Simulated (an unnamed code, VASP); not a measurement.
# GaSiAs: VASP beside the unnamed code, part 2 of 2

Wanted: the spread between two codes on one cell, functional and k mesh. The cell is generated by rule, not measured, and may not be a known phase. The cell is taken from a series of runs on this material, whose earlier steps may have relaxed, scaled, displaced or heated it; both programs get it as it stands.

VASP 6.6.1 and the unnamed code.

So far: The starting structure; the unnamed code: relaxation of cell and atoms, PBEsol, pair 1.

### Step 3. VASP: relaxation of cell and atoms, PBEsol, pair 1

Level of this step: PBEsol; plane waves and PAW (As, Ga_d, Si); invented cell (VASP).

The same cell, functional, mesh and smearing now go to VASP, with its own data sets.

Lines of VASP's logs that name or quote its potential files are left out.

File INCAR:

```
SYSTEM = GaSiAs
PREC = Accurate
ENCUT = 500
EDIFF = 1E-07
NELM = 120
ISMEAR = 0
SIGMA = 0.1
LREAL = .FALSE.
ALGO = Normal
GGA = PS
NBANDS = 28
LORBIT = 11
LWAVE = .FALSE.
LCHARG = .FALSE.
ISIF = 3
IBRION = 2
NSW = 80
EDIFFG = -0.005
LASPH = .TRUE.
GGA_COMPAT = .FALSE.
NELMIN = 4
KPAR = 2
```

File POSCAR:

```
GaSiAs
1.0
    2.7851730000      2.7851730000      0.0000000000
   -2.8118910000      2.8118910000      0.0000000000
    2.7985320000     -0.0133590000      8.3528120000
As Ga Si
2 2 2
Direct
    0.4177046006      0.0822952199      0.1645904397
    0.7466286204      0.7533712018      0.5067427592
    0.0054473871      0.9945526129      0.9891052259
    0.3343314204      0.6656685796      0.3313371593
    0.6616786060      0.3383213940      0.6766427881
    0.0842090066      0.4157908139      0.8315816278
```

File KPOINTS:

```
Automatic mesh
0
Gamma
10 10 10
0 0 0
```

PAW data sets: As, Ga_d and Si (PBE family, release 64).

Command:

```console
> mpirun -np 2 vasp_std
```

Numbers of over 12 decimals in the logs are rounded to 6 here.

The log of the run:

```text
[banner, memory and clock lines left out]
running    2 mpi-ranks, on    1 nodes
 distrk:  each k-point on    1 cores,    2 groups
 distr:  one band on    1 cores,    1 groups

 POSCAR found type information on POSCAR AsGaSi
 POSCAR found :  3 types and       6 ions
|                                                                             |
|               ----> ADVICE to this user running VASP <----                  |
|                                                                             |
|     You enforced a specific xc type in the INCAR file but a different       |
|     [... a line on the potential file left out ...]
|     I HOPE YOU KNOW WHAT YOU ARE DOING!                                     |
|                                                                             |

 LDA part: xc-table for (Slater+PW92), standard interpolation
 POSCAR, INCAR and KPOINTS ok, starting setup
 FFT: planning ... GRIDC
 FFT: planning ... GRID_SOFT
 FFT: planning ... GRID
 WAVECAR not read
 entering main loop
       N       E                     dE             d eps       ncg     rms          rms(c)
DAV:   1     0.296485255661E+03    0.29649E+03   -0.19673E+04  9776   0.192E+03
DAV:   2     0.828546884773E+01   -0.28820E+03   -0.27959E+03 10476   0.449E+02
DAV:   3    -0.282388690465E+02   -0.36524E+02   -0.35287E+02 11384   0.129E+02
DAV:   4    -0.298331311251E+02   -0.15943E+01   -0.15779E+01 12252   0.266E+01
DAV:   5    -0.298657942335E+02   -0.32663E-01   -0.32610E-01 12096   0.374E+00    0.634E+00
DAV:   6    -0.293130339897E+02    0.55276E+00   -0.77872E-01 13860   0.129E+01    0.366E+00
DAV:   7    -0.291851560988E+02    0.12788E+00   -0.64211E-01 12052   0.514E+00    0.839E-01
DAV:   8    -0.291805950745E+02    0.45610E-02   -0.11952E-01 11800   0.365E+00    0.351E-01
DAV:   9    -0.291807995153E+02   -0.20444E-03   -0.10193E-02 12564   0.125E+00    0.134E-01
DAV:  10    -0.291809315481E+02   -0.13203E-03   -0.12010E-03 11072   0.285E-01    0.653E-02
DAV:  11    -0.291810213910E+02   -0.89843E-04   -0.24137E-04 13812   0.110E-01    0.219E-02
DAV:  12    -0.291810144024E+02    0.69887E-05   -0.38680E-05 11508   0.514E-02    0.119E-02
DAV:  13    -0.291810166645E+02   -0.22621E-05   -0.72740E-06 11092   0.137E-02    0.616E-03
DAV:  14    -0.291810168317E+02   -0.16725E-06   -0.74906E-07 12704   0.934E-03    0.184E-03
DAV:  15    -0.291810168716E+02   -0.39828E-07   -0.93182E-08  6884   0.212E-03
   1 F= -.29181017E+02 E0= -.29180642E+02  d E =-.291810E+02
[...]
2 F= -.29181356E+02 E0= -.29180995E+02  d E =-.339473E-03
[...]
3 F= -.29181359E+02 E0= -.29180997E+02  d E =-.342263E-03
[...]
4 F= -.29181359E+02 E0= -.29180997E+02  d E =-.342204E-03
[...]
5 F= -.29181431E+02 E0= -.29181073E+02  d E =-.714537E-04
[...]
6 F= -.29181434E+02 E0= -.29181077E+02  d E =-.750398E-04
[...]
7 F= -.29181434E+02 E0= -.29181078E+02  d E =-.752176E-04
 curvature:  -0.73 expect dE=-0.131E-04 dE for cont linesearch -0.192E-07
 trial: gam= 0.11098 g(F)=  0.129E-04 g(S)=  0.493E-05 ort = 0.190E-05 (trialstep = 0.104E+01)
 search vector abs. value=  0.200E-04
 bond charge predicted
       N       E                     dE             d eps       ncg     rms          rms(c)
DAV:   1    -0.291814642186E+02   -0.29931E-04   -0.14842E-03 12096   0.279E-01    0.309E-02
DAV:   2    -0.291814522151E+02    0.12003E-04   -0.84789E-05 13984   0.109E-01    0.167E-02
DAV:   3    -0.291814460338E+02    0.61813E-05   -0.12096E-05 15416   0.352E-02    0.365E-03
DAV:   4    -0.291814459951E+02    0.38735E-07   -0.26150E-06 10700   0.135E-02    0.948E-04
DAV:   5    -0.291814459859E+02    0.92223E-08   -0.14739E-07  7340   0.350E-03
   8 F= -.29181446E+02 E0= -.29181087E+02  d E =-.116923E-04
 trial-energy change:   -0.000012  1 .order   -0.000011   -0.000019   -0.000003
 step:   1.2101(harm=  1.2616)  dis= 0.00051  next Energy=   -29.181446 (dE=-0.120E-04)
 reached required accuracy - stopping structural energy minimisation
```

From OUTCAR (step 3):

```text
ion  position               nearest neighbor table
   1  0.418  0.082  0.165-   4 2.43   4 2.43   3 2.46   3 2.46
   2  0.747  0.753  0.507-   5 2.44   5 2.44   4 2.45   4 2.45
   3  0.005  0.995  0.989-   6 2.38   6 2.38   1 2.46   1 2.46
   4  0.334  0.666  0.331-   1 2.43   1 2.43   2 2.45   2 2.45
   5  0.662  0.338  0.677-   6 2.36   6 2.36   2 2.44   2 2.44
   6  0.084  0.416  0.832-   5 2.36   5 2.36   3 2.38   3 2.38

  LATTYP: Found a body centered orthorhombic cell.
 ALAT       =     3.9388294302
 B/A-ratio  =     1.0095929409
 C/A-ratio  =     4.2412661671

 Subroutine GETGRP returns: Found  4 space group operations
 (whereof  4 operations were pure point group operations)

The static configuration has the point symmetry C_2v.

 Found    171 irreducible k-points:

   k-points           NKPTS =    171   k-points in BZ     NKDIM =    171   number of bands    NBANDS=     28

   dimension x,y,z NGX =    30 NGY =   30 NGZ =   64
   dimension x,y,z NGXF=    60 NGYF=   60 NGZF=  128

   ENCUT  =  500.0 eV  36.75 Ry    6.06 a.u.   7.18  7.25 16.06*2*pi/ulx,y,z

   NELECT =      44.0000    total number of electrons

 k-points in reciprocal lattice and weights: Automatic mesh
   0.00000000  0.00000000  0.00000000       0.001
   0.10000000  0.00000000  0.00000000       0.004
   0.20000000  0.00000000  0.00000000       0.004
   0.30000000  0.00000000  0.00000000       0.004
   0.40000000  0.00000000  0.00000000       0.004
   0.50000000  0.00000000  0.00000000       0.002
   0.00000000  0.10000000 -0.00000000       0.004
   0.10000000  0.10000000 -0.00000000       0.004
   0.20000000  0.10000000 -0.00000000       0.008
[...]
0.00000000  0.20000000  0.40000000       0.002
   0.00000000  0.00000000  0.50000000       0.001

 average (electrostatic) potential at core
       1 -49.5839       2 -50.0908       3 -65.1856       4 -65.7292       5 -85.1320
       6 -84.0921

 E-fermi :   4.7374

 k-point     1 :       0.0000    0.0000    0.0000
  band No.  band energies     occupation
    ...
     19       2.4157      2.00000
     20       4.3219      2.00000
     21       4.4276      1.99999
     22       4.7281      1.10506
     23       4.7760      0.58541
     24       5.3617      0.00000
     25       6.0473      0.00000
     26       6.8117      0.00000
     27       7.1773      0.00000
     28       7.3410      0.00000

 k-point     2 :       0.1000    0.0000    0.0000
  band No.  band energies     occupation
    ...
     18       2.0954      2.00000
     19       2.4864      2.00000
     20       3.4295      2.00000
     21       4.1168      2.00000
     22       4.6881      1.51492
     23       5.0699      0.00000
     24       5.8973      0.00000
     25       6.4669      0.00000
     26       7.1606      0.00000
     27       7.4229      0.00000
    ...

 k-point     3 :       0.2000    0.0000    0.0000
  band No.  band energies     occupation
    ...
     18       1.8164      2.00000
     19       2.0942      2.00000
     20       2.6806      2.00000
     21       3.5403      2.00000
     22       4.5809      1.97318
     23       5.2877      0.00000
     24       6.4279      0.00000
     25       7.0505      0.00000
     26       7.6184      0.00000
     27       7.9120      0.00000
    ...

  Total        0.0042791      0.0042791      0.0125231     -0.0015052      0.0000000      0.0000000
  in kB        0.0523158      0.0523158      0.1531058     -0.0184023      0.0000000      0.0000000
  external PRESSURE =       0.0859125 kB  Pullay stress =       0.0000000 kB

  energy-cutoff  :      500.00
  volume of cell :      131.05
      direct lattice vectors                 reciprocal lattice vectors
     2.786838760  2.786838760 -0.000000000     0.179414757  0.179414757 -0.059716799
    -2.808127824  2.808127824  0.000000000    -0.178054573  0.178054573  0.059716799
     2.797483292 -0.010644532  8.372853289     0.000000000 -0.000000000  0.119433599

 POSITION                                       TOTAL-FORCE (eV/Angst)
 -----------------------------------------------------------------------------------
      1.39342      1.39342      1.37800         0.000000      0.000000     -0.002388
      1.38278      4.19090      4.24096        -0.000000      0.000000      0.001617
     -0.01064      2.79748      8.28034        -0.000000     -0.000000      0.003281
     -0.01064      2.79748      2.77448         0.000000      0.000000     -0.000936
      2.78684      2.78684      5.66744         0.000000      0.000000     -0.000364
      1.39342      1.39342      6.96377        -0.000000      0.000000     -0.001209
 -----------------------------------------------------------------------------------
    total drift:                                0.000192      0.000218      0.000810

  FREE ENERGIE OF THE ION-ELECTRON SYSTEM (eV)
  ---------------------------------------------------
  free  energy   TOTEN  =       -29.1814459859 eV

  energy  without entropy=      -29.1807276334  energy(sigma->0) =      -29.18108681

 reached required accuracy - stopping structural energy minimisation

 total charge
# of ion       s       p       d       tot
------------------------------------------
    1        1.213   1.586   0.033   2.832
    2        1.215   1.568   0.038   2.821
    3        0.899   0.874   9.980  11.753
    4        0.890   0.811   9.995  11.696
    5        0.767   0.844   0.000   1.611
    6        0.761   0.935   0.000   1.697
--------------------------------------------------
tot          5.745   6.618  20.046  32.410

[... 3 further parts left out ...]
```

CONTCAR:

```
GaSiAs
   1.00000000000000
     2.7868387603476443    2.7868387603476443   -0.0000000000000000
    -2.8081278238710570    2.8081278238710570    0.0000000000000000
     2.7974832921093506   -0.0106445317617063    8.3728532894433307
  As              Ga              Si
     2     2     2
Direct
     0.4177098895845337    0.0822899309154603    0.1645798617309260
     0.7467436006395017    0.7532562215605013    0.5065127987210034
     0.0055243701723256    0.9944756298276745    0.9889512597553435
     0.3343171860914573    0.6656828139085427    0.3313656279170802
     0.6615587871336869    0.3384412128663131    0.6768824258326279
     0.0841458074784917    0.4158540130215094    0.8317080260430117
```

The gap is under twice the smearing width, so the edge states are partly filled and the run can't tell a small gap from a semimetal. The run keeps the 4 symmetry operations of its start, so it cannot find a distortion of lower symmetry.

### Step 4. Comparison

Known differences besides the potentials themselves: the data sets hold 64 valence electrons in the unnamed code (on its default PAW (the set named soft_2) files) and 44 in VASP; the cutoff is 420 eV in the unnamed code and 500 eV in VASP; the unnamed code makes its cores anew for this functional, VASP keeps those of its PBE data sets; the unnamed code adds a Pulay correction to the stress that steers its cell, VASP none. Total energies have different zeros and are not compared.

The two programs side by side:

```csv
quantity,unnamed code,VASP,difference
volume (Å³),130.81,131.05,-0.18 %
"edge a after relaxation, in the typed setting (Å)",3.938,3.941,-0.07 %
"edge b after relaxation, in the typed setting (Å)",3.969,3.971,-0.07 %
"edge c after relaxation, in the typed setting (Å)",8.824,8.828,-0.05 %
```

### Step 5. VASP: relaxation of cell and atoms, PBEsol, pair 2

The relaxed volume is the usual yardstick between codes: in a stiff, nearly cubic crystal its relative difference is about their pressure difference at one cell divided by the bulk modulus.

INCAR is that of step 3.

File POSCAR:

```
GaSiAs
1.0
    2.7849640000      2.7849640000      0.0000000000
   -2.8061470000      2.8061470000      0.0000000000
    2.7955560000     -0.0105920000      8.3692120000
As Ga Si
2 2 2
Direct
    0.4176844248      0.0823156046      0.1646311505
    0.7467054246      0.7532948438      0.5065891508
    0.0054271537      0.9945728444      0.9891456926
    0.3342965264      0.6657037109      0.3314069473
    0.6616524949      0.3383476257      0.6766950102
    0.0842339159      0.4157662322      0.8315321681
```

File KPOINTS:

```
Automatic mesh
0
Gamma
12 12 12
0 0 0
```

Command:

```console
> mpirun -np 2 vasp_std
```

The log of the run:

```text
[banner, memory and clock lines left out]
running    2 mpi-ranks, on    1 nodes
[...]
[... a notice as in an earlier step ...]

 LDA part: xc-table for (Slater+PW92), standard interpolation
 POSCAR, INCAR and KPOINTS ok, starting setup
[...]
entering main loop
       N       E                     dE             d eps       ncg     rms          rms(c)
DAV:   1     0.296345343485E+03    0.29635E+03   -0.19681E+04 15912   0.192E+03
DAV:   2     0.818460090829E+01   -0.28816E+03   -0.27960E+03 17156   0.446E+02
DAV:   3    -0.282163671106E+02   -0.36401E+02   -0.35136E+02 18440   0.128E+02
DAV:   4    -0.298349480438E+02   -0.16186E+01   -0.16093E+01 20080   0.267E+01
[...]
DAV:  13    -0.291823308837E+02   -0.22767E-05   -0.73363E-06 18284   0.136E-02    0.609E-03
DAV:  14    -0.291823310517E+02   -0.16805E-06   -0.75379E-07 20840   0.934E-03    0.183E-03
DAV:  15    -0.291823310886E+02   -0.36827E-07   -0.91686E-08 11332   0.213E-03
   1 F= -.29182331E+02 E0= -.29182017E+02  d E =-.291823E+02
[... from here on, the cycles between the ionic steps are left out ...]
   2 F= -.29182453E+02 E0= -.29182139E+02  d E =-.121807E-03
   3 F= -.29182468E+02 E0= -.29182154E+02  d E =-.136965E-03
   4 F= -.29182466E+02 E0= -.29182152E+02  d E =-.134571E-03
   5 F= -.29182467E+02 E0= -.29182153E+02  d E =-.136282E-03
   6 F= -.29182468E+02 E0= -.29182154E+02  d E =-.136645E-03
   7 F= -.29182468E+02 E0= -.29182154E+02  d E =-.136876E-03
   8 F= -.29182477E+02 E0= -.29182168E+02  d E =-.925472E-05
 trial-energy change:   -0.000009  1 .order   -0.000009   -0.000014   -0.000003
 step:   1.1546(harm=  1.2393)  dis= 0.00056  next Energy=   -29.182478 (dE=-0.960E-05)
 reached required accuracy - stopping structural energy minimisation
```

From OUTCAR (step 5):

```text
  Total        0.0034364      0.0034364      0.0041897     -0.0013452     -0.0000000      0.0000000
  in kB        0.0420056      0.0420056      0.0512136     -0.0164433     -0.0000000      0.0000000
  external PRESSURE =       0.0450749 kB  Pullay stress =       0.0000000 kB

 POSITION                                       TOTAL-FORCE (eV/Angst)
 -----------------------------------------------------------------------------------
      1.39338      1.39338      1.37879        -0.000000      0.000000     -0.004004
      1.38284      4.19066      4.24219         0.000000     -0.000000      0.001429
     -0.01053      2.79728      8.28339        -0.000000      0.000000     -0.001100
     -0.01053      2.79729      2.77565        -0.000000      0.000000     -0.002662
      2.78675      2.78675      5.66878         0.000000     -0.000000      0.003320
      1.39338      1.39338      6.96540         0.000000     -0.000000      0.003017
 -----------------------------------------------------------------------------------
    total drift:                                0.000621     -0.000457      0.000865

  FREE ENERGIE OF THE ION-ELECTRON SYSTEM (eV)
  ---------------------------------------------------
  free  energy   TOTEN  =       -29.1824772195 eV

  energy  without entropy=      -29.1818584641  energy(sigma->0) =      -29.18216784

[... 1 part as in an earlier step ...]

[... 3 further parts left out ...]
[key lines of the parts left out:]
E-fermi :   4.7351
```

### Step 6. The unnamed code: relaxation of cell and atoms, PBEsol, pair 2

The same cell, functional, mesh and smearing now go to the unnamed code, which takes its cutoff from its data sets.

The cell is taken from a series of runs on this material, whose earlier steps may have relaxed, scaled, displaced or heated it; both programs get it as it stands.

File input.yaml:

```yaml
crystal:
  lattice:
    - [2.7849638527, 2.7849638527, 0.0]
    - [-2.8061474211, 2.8061474211, 0.0]
    - [2.7955556369, -0.0105917842, 8.3692120119]
  atoms:
    - { symbol: As, position: [0.4176844533, 0.0823155467, 0.1646310934] }
    - { symbol: As, position: [0.7467054394, 0.7532945606, 0.5065891212] }
    - { symbol: Ga, position: [0.0054271438, -0.0054271438, -0.0108542876] }
    - { symbol: Ga, position: [0.3342965534, 0.6657034466, 0.3314068932] }
    - { symbol: Si, position: [0.6616524834, 0.3383475166, 0.6766950332] }
    - { symbol: Si, position: [0.0842339267, 0.4157660733, 0.8315321466] }
kpoints:
  mp_grid: { grid: [12, 12, 12] }
hamiltonian:
  xc: pbesol
scf:
  occupations: { method: gaussian, width: 0.1 }
output:
  forces: true
  stress: true
  eigenvalues: true
relax:
  adjacent_minimum: "off"
  f_tol: 0.001
  max_steps: 60
  cell: { stress_tol: 0.01 }
```

Command:

```console
> dft run input.yaml --threads 8 --pin off --max-ram 14336MiB --backend cpu --events-out ev --progress --plain --runs-dir out
```

The log of the run:

```text
[...]
Crystal: 6 atoms, lattice volume = 130.811 Å³
Basis set: ecut = 420 eV, 2559 PW (Γ), exchange–correlation on 54×54×120 points (8 copies of the dense FFT grid, shifted against one another)
Bands: 39, of which v1, the nominal top of the filled ones, is band 32 counted from 1 (31 counted from 0)
Symmetry: 4 space group operations
[...]
- [2.784913, 2.784913, 0]
    - [-2.805942, 2.805942, 0]
    - [2.795427, -0.010515, 8.370096]
  atoms:
    - { symbol: As, position: [0.417683, 0.082317, 0.164633] }
    - { symbol: As, position: [0.746699, 0.753301, 0.506602] }
    - { symbol: Ga, position: [0.00543476, -0.00543476, -0.010870] }
    - { symbol: Ga, position: [0.334302, 0.665698, 0.331397] }
    - { symbol: Si, position: [0.661651, 0.338349, 0.676699] }
    - { symbol: Si, position: [0.084230, 0.415770, 0.831539] }
[key lines of the parts left out:]
SCF converged after 10 iterations
Free energy (F): -18356.207565 eV
Fermi energy:    7.809517 eV
P = ⅓ Tr σ = -0.0002 GPa (-0.002 kbar)
```

Run time: 38 s. Hardware: 8 threads of Intel Xeon Platinum 8488C (Sapphire Rapids), shared host; peak memory 1.4 GiB.

### Step 7. Side by side

What differs besides the data sets and the points named for the pairs above, as far as they apply: the data sets hold 64 valence electrons in the unnamed code (on its default PAW (the set named soft_2) files) and 44 in VASP. Total energies have different zeros and are not compared.

Both answers:

| quantity | unnamed code | VASP | difference |
| --- | --- | --- | --- |
| volume (Å³) | 130.81 | 131.07 | -0.20 % |
| edge a after relaxation, in the typed setting (Å) | 3.938 | 3.941 | -0.07 % |
| edge b after relaxation, in the typed setting (Å) | 3.968 | 3.971 | -0.07 % |
| edge c after relaxation, in the typed setting (Å) | 8.825 | 8.830 | -0.06 % |

### Step 8. Results

```yaml
difference_in_volume_relaxation_of_cell_and_atoms_pbesol_pair_1: -0.18 %
difference_in_volume_relaxation_of_cell_and_atoms_pbesol_pair_2: -0.20 %
```

**Reading.** The difference in volume is -0.20 % (relaxation of cell and atoms, PBEsol, pair 2), within the 1.2 % picked in this series as the mark of a large difference, as far as the stopping tolerances let one tell. The data sets hold unlike numbers of valence electrons (64 in the unnamed code and 44 in VASP), so part of the differences may come from the potentials. How closely two codes agree says nothing of how well the functional describes the real material.

[Lines on the potential files, build, host, timing and source positions are cut from VASP's logs without a mark.]

[Logs are printed without paths, hosts, clocks, repeated set-up lines and the standing remarks that a program may print on its own settings, such as how far it seeks lower states.]

[Hosts, paths, dates, database ids (printed as entryN), source tags and the programs' standing remarks are cut or masked in the printed files.]

[VASP runs that did not converge can be left out without a line of their own.]
